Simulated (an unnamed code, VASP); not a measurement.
# Zr2CO2: VASP beside the unnamed code

Wanted: the spread between two codes on one cell, functional and k mesh. Of the first pair: The structure shown is frame 15 of the unnamed code's trajectory.

Method: plane waves, with VASP 6.6.1 beside it; PBE with D3(BJ), in the unnamed code.

## (1) Starting point

The cell holds 80 atoms: 16 C, 32 Zr and 32 O. Its edges and angles: a = 6.752 Å, b = 6.752 Å, c = 40.780 Å, α = 90.0°, β = 90.0°, γ = 120.0°. It derives from Zr2CO2 (Zr2CO2 MXene). As first built, before any earlier steps moved the atoms or strained the cell (in the runner's words): 4 layers of Zr2CO2 MXene (a = 3.31 A), 2 x 2 cells, biaxial strain +2 %, every second layer slid by 0.333 of a1 + 2 a2; facing atoms 2.84, 2.72, 2.82 A apart;. Vacuum lies along c.

## (2) the unnamed code: dynamics, PBE with D3(BJ)

The unnamed code runs on its default PAW (the set named soft_2) files.

One frame of this run of dynamics is then solved in both programs, so the motion causes no difference.

Contents of input.yaml:

```yaml
crystal:
  lattice:
    - [6.7524, 0.0, 0.0]
    - [-3.3762, 5.84775, 0.0]
    - [0.0, 0.0, 40.78]
  atoms:
    - { symbol: C, position: [0.00404, 0.00017, 0.22835] }
    - { symbol: Zr, position: [0.16704, 0.33497, 0.26193] }
    - { symbol: Zr, position: [0.33202, 0.1635, 0.19448] }
    - { symbol: O, position: [0.33551, 0.16654, 0.28419] }
    - { symbol: O, position: [0.16881, 0.33586, 0.17151] }
    - { symbol: C, position: [0.00351, 0.50165, 0.2282] }
    - { symbol: Zr, position: [0.16715, 0.83519, 0.26144] }
    - { symbol: Zr, position: [0.33121, 0.66489, 0.19415] }
    - { symbol: O, position: [0.33593, 0.66698, 0.28433] }
    - { symbol: O, position: [0.16337, 0.83428, 0.17136] }
    - { symbol: C, position: [0.49751, 0.99558, 0.2283] }
    - { symbol: Zr, position: [0.6677, 0.33459, 0.26154] }
    - { symbol: Zr, position: [0.83174, 0.16714, 0.19407] }
    - { symbol: O, position: [0.83438, 0.1682, 0.28441] }
    - { symbol: O, position: [0.66602, 0.33446, 0.17153] }
    - { symbol: C, position: [0.49717, 0.49893, 0.22794] }
    - { symbol: Zr, position: [0.66697, 0.83423, 0.26152] }
    - { symbol: Zr, position: [0.83586, 0.66864, 0.19466] }
    - { symbol: O, position: [0.83563, 0.66683, 0.28463] }
    - { symbol: O, position: [0.66606, 0.83417, 0.17211] }
    - { symbol: C, position: [0.16599, 0.33439, 0.41044] }
    - { symbol: Zr, position: [0.33322, 0.66542, 0.44427] }
    - { symbol: Zr, position: [0.50499, 0.50208, 0.37657] }
    - { symbol: O, position: [0.49777, 0.49861, 0.46665] }
    - { symbol: O, position: [0.33488, 0.66765, 0.35418] }
    - { symbol: C, position: [0.16912, 0.83649, 0.41034] }
    - { symbol: Zr, position: [0.33487, 0.16828, 0.44432] }
    - { symbol: Zr, position: [0.49906, 3.0e-05, 0.37668] }
    - { symbol: O, position: [0.50046, 0.0016, 0.4668] }
    - { symbol: O, position: [0.3321, 0.16482, 0.35355] }
    - { symbol: C, position: [0.66777, 0.33457, 0.41046] }
    - { symbol: Zr, position: [0.83189, 0.6645, 0.44395] }
    - { symbol: Zr, position: [0.00231, 0.49905, 0.37638] }
    - { symbol: O, position: [0.0014, 0.50298, 0.46664] }
    - { symbol: O, position: [0.8319, 0.66599, 0.35389] }
    - { symbol: C, position: [0.66632, 0.83347, 0.4104] }
    - { symbol: Zr, position: [0.83351, 0.16744, 0.44408] }
    - { symbol: Zr, position: [0.99968, 0.00104, 0.37694] }
    - { symbol: O, position: [0.00213, 0.00164, 0.46707] }
    - { symbol: O, position: [0.83154, 0.16179, 0.35393] }
    - { symbol: C, position: [0.99981, 0.00213, 0.59003] }
    - { symbol: Zr, position: [0.16633, 0.33536, 0.62304] }
    - { symbol: Zr, position: [0.33231, 0.16612, 0.55683] }
    - { symbol: O, position: [0.3352, 0.16705, 0.64627] }
    - { symbol: O, position: [0.16737, 0.33307, 0.53344] }
    - { symbol: C, position: [0.99978, 0.5004, 0.58992] }
    - { symbol: Zr, position: [0.16479, 0.8338, 0.62335] }
    - { symbol: Zr, position: [0.33586, 0.66663, 0.55621] }
    - { symbol: O, position: [0.33681, 0.66889, 0.64645] }
    - { symbol: O, position: [0.16558, 0.83403, 0.53344] }
    - { symbol: C, position: [0.50258, 0.00105, 0.58997] }
    - { symbol: Zr, position: [0.66503, 0.33369, 0.62305] }
    - { symbol: Zr, position: [0.83208, 0.16468, 0.5566] }
    - { symbol: O, position: [0.83558, 0.16935, 0.64616] }
    - { symbol: O, position: [0.66712, 0.33436, 0.53345] }
    - { symbol: C, position: [0.50152, 0.50295, 0.5899] }
    - { symbol: Zr, position: [0.66344, 0.82998, 0.62355] }
    - { symbol: Zr, position: [0.83071, 0.66557, 0.5564] }
    - { symbol: O, position: [0.83484, 0.66636, 0.64631] }
    - { symbol: O, position: [0.66822, 0.83158, 0.53343] }
    - { symbol: C, position: [0.16745, 0.33622, 0.77226] }
    - { symbol: Zr, position: [0.33213, 0.66539, 0.80531] }
    - { symbol: Zr, position: [0.50275, 0.50396, 0.73857] }
    - { symbol: O, position: [0.50024, 0.49855, 0.82844] }
    - { symbol: O, position: [0.33166, 0.66736, 0.71563] }
    - { symbol: C, position: [0.16723, 0.83144, 0.77171] }
    - { symbol: Zr, position: [0.33325, 0.1654, 0.80581] }
    - { symbol: Zr, position: [0.50025, 0.00085, 0.73901] }
    - { symbol: O, position: [0.50347, 0.0016, 0.82777] }
    - { symbol: O, position: [0.33245, 0.1634, 0.71549] }
    - { symbol: C, position: [0.66784, 0.33524, 0.77208] }
    - { symbol: Zr, position: [0.83275, 0.66953, 0.80525] }
    - { symbol: Zr, position: [0.99857, 0.4995, 0.73818] }
    - { symbol: O, position: [0.99886, 0.49935, 0.82803] }
    - { symbol: O, position: [0.8321, 0.6649, 0.71491] }
    - { symbol: C, position: [0.66912, 0.833, 0.77168] }
    - { symbol: Zr, position: [0.83448, 0.16768, 0.80599] }
    - { symbol: Zr, position: [0.003, 0.00259, 0.73823] }
    - { symbol: O, position: [0.00314, 0.00277, 0.82837] }
    - { symbol: O, position: [0.83331, 0.16641, 0.71548] }
kpoints:
  mp_grid: { grid: [2, 2, 1] }
hamiltonian:
  xc: pbe
  dispersion: d3bj
scf:
  occupations: { method: fixed }
output:
  forces: true
md:
  timestep: 1.0
  n_steps: 46
  ensemble: nvt_nose_hoover
  temperature: 400
  initial_velocities: maxwell_boltzmann
  seed: 8314
```

The run is started by

```console
> dft run input.yaml --threads 8 --pin off --max-ram 15872MiB --backend cpu --events-out ev --progress --plain --runs-dir out
```

Numbers of over 12 decimals in the logs are rounded to 6 here.

The log of the run:

```text
Warning: md: disabling space-group detection — thermal motion breaks the input geometry's symmetry, so no spatial operation reduces the k-mesh or symmetrises the density; time reversal is kept, so that k and −k are solved as one point where they differ and the mesh holds both, and exact exchange and, on two spinor components, a DFT+U term hold to it where the run has them: on two components no moment then forms, and  [...]
Engine: dft, x86_64-unknown-linux-gnu
Pseudopotentials: kind: paw
Pseudopotential: C, paw, valence charge 4, recommended cutoff 420 eV (normal), C.paw
Pseudopotential: Zr, paw, valence charge 12, recommended cutoff 420 eV (normal), Zr.paw
Pseudopotential: O, paw, valence charge 6, recommended cutoff 420 eV (normal), O.paw
Functional definition: PBE
  parameter kappa = 0.804
  parameter beta = 0.066725
  exchange = pbe_x(kappa = kappa, mu = beta*pi^2/3)
  correlation = pbe_c(beta = beta)
Crystal: 80 atoms, lattice volume = 1610.253 Å³
Basis set: ecut = 420 eV, 31517 PW (Γ), exchange–correlation on 96×96×576 points (8 copies of the dense FFT grid, shifted against one another)
Bands: 400, of which v1, the nominal top of the filled ones, is band 320 counted from 1 (319 counted from 0)
Symmetry: 1 space group operations
k-points: 4
Non-local potential: C, projectors of the file, l = 0: 2, l = 1: 2, l = 2: 1
Non-local potential: Zr, projectors of the file, l = 0: 3, l = 1: 2, l = 2: 2, l = 3: 2
Non-local potential: O, projectors of the file, l = 0: 2, l = 1: 2, l = 2: 1
PAW form: soft (Blöchl's): semilocal exchange-correlation on the pseudo side does not see the compensation charge
PAW one-centre angular grid: C, 110 points (default); XC on 64 Gauss nodes
PAW one-centre angular grid: Zr, 590 points (default); XC on 64 Gauss nodes
PAW one-centre angular grid: O, 110 points (default); XC on 64 Gauss nodes
Initial density: superposition of atomic densities (neutral atoms: chi_scale 0, normalization atom), corrected by the library's trained network
Initial wavefunctions: pseudopotential atomic-orbital guess
Functional: x = pbe(κ = 0.804, μ = 0.219515), c = pbe(β = 0.066725)
SCF iter   1: F=—  HF=-156170.061170 eV  |F-HF|=—  |Δ(HF+E_count)|=         —  Δρ=5.64e-3  dr2=8.80e-1  ethr=1.77e-3  ⟨swp⟩=4.0  Hψ=5092  notcnv=0  defer=284
preconditioner: auto → Resta (q_TF=auto, 2.339 Å⁻¹)  ε∞=4.9  [insulator: Δε(μ)=1.066 eV  Ē_g=9.201 eV  n_scr=384 (ndim 8)  ℏωp=18.1 eV  f_vac=0.320  ε∞_Penn≈4.9  vacuum switching on, ρ_ref=6.1e-3 e/Å³]
SCF iter   2: F=—  HF=-156169.933948 eV  |F-HF|=—  |Δ(HF+E_count)|=   1.27e-1  Δρ=2.32e-3  dr2=8.00e-2  ethr=1.37e-4  ⟨swp⟩=2.0  Hψ=2358  notcnv=0  defer=310
SCF iter   3: F=—  HF=-156169.926609 eV  |F-HF|=—  |Δ(HF+E_count)|=   7.34e-3  Δρ=1.21e-3  dr2=2.92e-2  ethr=1.25e-5  ⟨swp⟩=2.2  Hψ=1976  notcnv=0  defer=311
SCF iter   4: F=—  HF=-156169.929306 eV  |F-HF|=—  |Δ(HF+E_count)|=   2.70e-3  Δρ=1.15e-3  dr2=3.18e-2  ethr=4.56e-6  ⟨swp⟩=2.2  Hψ=2093  notcnv=0  defer=312
SCF iter   5: F=—  HF=-156169.925977 eV  |F-HF|=—  |Δ(HF+E_count)|=   3.33e-3  Δρ=2.09e-4  dr2=9.69e-4  ethr=4.56e-6  ⟨swp⟩=2.2  Hψ=1953  notcnv=0  defer=312
SCF iter   6: F=—  HF=-156169.925992 eV  |F-HF|=—  |Δ(HF+E_count)|=   1.56e-5  Δρ=1.58e-4  dr2=6.29e-4  ethr=1.51e-7  ⟨swp⟩=3.0  Hψ=2357  notcnv=0  defer=284
SCF iter   7: F=—  HF=-156169.925953 eV  |F-HF|=—  |Δ(HF+E_count)|=   3.97e-5  Δρ=5.32e-5  dr2=8.39e-5  ethr=9.83e-8  ⟨swp⟩=2.0  Hψ=1982  notcnv=0  defer=284
SCF iter   8: F=—  HF=-156169.925593 eV  |F-HF|=—  |Δ(HF+E_count)|=   3.60e-4  Δρ=1.72e-5  dr2=8.58e-6  ethr=1.31e-8  ⟨swp⟩=2.0  Hψ=2076  notcnv=0  defer=284
SCF iter   9: F=—  HF=-156169.925608 eV  |F-HF|=—  |Δ(HF+E_count)|=   1.56e-5  Δρ=1.57e-5  dr2=5.87e-6  ethr=1.34e-9  ⟨swp⟩=2.0  Hψ=2365  notcnv=0  defer=284
SCF iter  10: F=—  HF=-156169.925608 eV  |F-HF|=—  |Δ(HF+E_count)|=   6.00e-7  Δρ=6.71e-6  dr2=1.16e-6  ethr=9.16e-10  ⟨swp⟩=2.2  Hψ=2079  notcnv=0  defer=284
SCF iter  11: F=—  HF=-156169.925608 eV  |F-HF|=—  |Δ(HF+E_count)|=   1.20e-7  Δρ=2.85e-6  dr2=2.13e-7  ethr=1.82e-10  ⟨swp⟩=2.2  Hψ=2088  notcnv=0  defer=284
SCF iter  12: F=-156169.925608 eV  HF=-156169.925608 eV  |F-HF|=7.36e-9  |Δ(HF+E_count)|=   1.46e-8  Δρ=9.84e-7  dr2=2.61e-8  ethr=1.25e-11  ⟨swp⟩=4.2  Hψ=4816  notcnv=0
SCF 1 converged in 12 iterations: F = -156169.925608 eV  dr2 = 2.61e-8
  greatest PAW one-centre occupation: 0.995 electrons in one spin orbital (limit 2), on the Zr atom at site 6 (counted from 0), in its partial waves of l = 0
[...]
md step    34: t =    34.00 fs  T =   233.6 K  F+E_penalty+E_count = -156168.16333483 eV  E_kin = 2.385699 eV  conserved = -156165.83937619 eV  (2 SCF iters)
md step    35: t =    35.00 fs  T =   237.2 K  F+E_penalty+E_count = -156168.19403117 eV  E_kin = 2.421751 eV  conserved = -156165.83936141 eV  (4 SCF iters)
md step    36: t =    36.00 fs  T =   241.1 K  F+E_penalty+E_count = -156168.22847454 eV  E_kin = 2.461814 eV  conserved = -156165.83937139 eV  (3 SCF iters)
md step    37: t =    37.00 fs  T =   245.4 K  F+E_penalty+E_count = -156168.26633775 eV  E_kin = 2.505568 eV  conserved = -156165.83940932 eV  (3 SCF iters)
md step    38: t =    38.00 fs  T =   249.9 K  F+E_penalty+E_count = -156168.30685791 eV  E_kin = 2.552259 eV  conserved = -156165.83947387 eV  (2 SCF iters)
md step    39: t =    39.00 fs  T =   254.7 K  F+E_penalty+E_count = -156168.34881969 eV  E_kin = 2.600680 eV  conserved = -156165.83956383 eV  (3 SCF iters)
md step    40: t =    40.00 fs  T =   259.4 K  F+E_penalty+E_count = -156168.39057830 eV  E_kin = 2.649190 eV  conserved = -156165.83967567 eV  (9 SCF iters)
md step    41: t =    41.00 fs  T =   264.0 K  F+E_penalty+E_count = -156168.43012279 eV  E_kin = 2.695779 eV  conserved = -156165.83980431 eV  (4 SCF iters)
md step    42: t =    42.00 fs  T =   268.1 K  F+E_penalty+E_count = -156168.46517453 eV  E_kin = 2.738165 eV  conserved = -156165.83994399 eV  (3 SCF iters)
md step    43: t =    43.00 fs  T =   271.6 K  F+E_penalty+E_count = -156168.49331482 eV  E_kin = 2.773922 eV  conserved = -156165.84008293 eV  (3 SCF iters)
md step    44: t =    44.00 fs  T =   274.3 K  F+E_penalty+E_count = -156168.51213301 eV  E_kin = 2.800627 eV  conserved = -156165.84020858 eV  (2 SCF iters)
md step    45: t =    45.00 fs  T =   275.8 K  F+E_penalty+E_count = -156168.51938584 eV  E_kin = 2.816011 eV  conserved = -156165.84031270 eV  (3 SCF iters)
[...]
md step    46: t =    46.00 fs  T =   276.0 K  F+E_penalty+E_count = -156168.51315777 eV  E_kin = 2.818129 eV  conserved = -156165.84038663 eV  (9 SCF iters)
SCF converged after 9 iterations
Free energy (F): -156168.513158 eV
Harris-Foulkes:  -156168.513158 eV  (|F-HF|=1.04e-8)
Internal energy: -156168.513158 eV  (E = F + TS)
E sigma→0 (E₀):  -156168.513158 eV
Fermi energy:    6.301284 eV
--- Per-component energies (eV) ---
  E_band       = -6725.361148
  E_kinetic    = 17666.768132
  E_local      = -549897.429927  (includes V_loc(G=0)·N_el)
  E_nonlocal   = 4410.298037
  E_hartree    = 267484.245695
  E_xc         = -8337.347174
  E_vxc        = -10117.611120  (∫ρ·V_xc dr)
  E_paw        = -101124.755747  (= ΣΔE_a)
  E_vpaw       = -3755.957864  (= ΣTr[D̂ρ^β])
  E_aug_tail   = 0.078599  (compensation charges beyond the density's cutoff)
  E_ewald      = 213648.961042
  E_disp       = -19.331815  (pairwise vdW)
  E_smearing   = -0.000000  (= −TS)
  E_closure    = -0.000000  (closes the sum)
  Σ components = -156168.513158   (vs F -156168.513158, Δ=0.00e0)
--- Forces (eV/Å), atoms counted from 1 ---
  atom   1  C     -0.23758355     0.33756806     0.46778713
  atom   2  Zr    -0.21269251     0.76962864    -0.07070901
  atom   3  Zr     0.07191233    -0.58500362    -0.05840448
  atom   4  O     -0.01364675    -0.18150813    -0.08091408
  atom   5  O     -0.44440404     0.03593552     0.04912635
  atom   6  C      0.04778698    -0.44791453     0.14428562
  atom   7  Zr     0.20662990    -0.57382692     0.14837729
  atom   8  Zr    -0.16559848     0.00160166     0.11111309
  atom   9  O     -0.32290540     0.09145677    -0.00205755
  atom  10  O      0.10223597    -0.29531745    -0.31806693
  atom  11  C     -0.43931188     0.68698191     0.33742174
  atom  12  Zr     0.23131708    -0.16921099    -0.41766403
  atom  13  Zr     0.25643389     0.03968993     0.06071219
  atom  14  O     -0.78615587     0.20018886    -0.49558450
  atom  15  O      0.32450444    -0.38260224     0.10943432
  atom  16  C      0.31931048    -0.64125945    -0.30633168
  atom  17  Zr     0.47181942     0.36625722    -0.30969333
  atom  18  Zr     0.92626937     0.21924370     0.53712947
  atom  19  O      0.52855881     0.15190014     0.17136137
  atom  20  O     -0.83035934     0.26766202    -0.26106173
  atom  21  C     -0.04312819    -0.04738571     0.33238122
  atom  22  Zr     0.58821003    -0.11858691     0.84912044
  atom  23  Zr     0.74841731     0.61436854     0.09647007
  atom  24  O     -0.00843741    -0.08642236    -0.21910388
[...]
atom  73  Zr    -0.09302944    -0.00637854     0.10948156
  atom  74  O      0.12470001    -0.22400386    -0.09591873
  atom  75  O     -0.44151173    -0.46251485     1.02339593
  atom  76  C      0.92503253     0.12072282    -0.12650799
  atom  77  Zr    -0.69778321    -0.72470562     0.34923265
  atom  78  Zr     0.75105444    -0.00415602    -0.66078891
  atom  79  O      0.12906514    -0.04738802     0.01985076
  atom  80  O      0.91196834    -0.30722801    -0.03663193
  max |Σ_I F_I| component: 3.42e-5 eV/Å
--- MD trajectory: 46 steps, t = 0.0 → 46.0 fs ---
  final state: T = 276.0 K   F+E_penalty+E_count = -156168.51315777 eV   E_kin = 2.818129 eV
  conserved energy: peak-to-peak 2.277e-3 eV (2.846e-5 eV/atom) over 46.0 fs
```

Run time: 12 min. Hardware: 8 threads of AMD EPYC 7R43 (Zen 3), shared host; peak memory 12 GiB.

In the SCF lines HF is the Harris–Foulkes energy and dr2 the Hartree energy of the density residual, in eV; the loop may stop once dr2 is under the threshold and the program's other checks hold. Hψ counts applications of the Hamiltonian.

(Continued in part 2 of 2.)

[Lines on the potential files, build, host, timing and source positions are cut from VASP's logs without a mark.]

[Logs are printed without paths, hosts, clocks, repeated set-up lines and the standing remarks that a program may print on its own settings, such as how far it seeks lower states.]

[Hosts, paths, dates, database ids (printed as entryN), source tags and the programs' standing remarks are cut or masked in the printed files.]

[VASP runs that did not converge can be left out without a line of their own.]
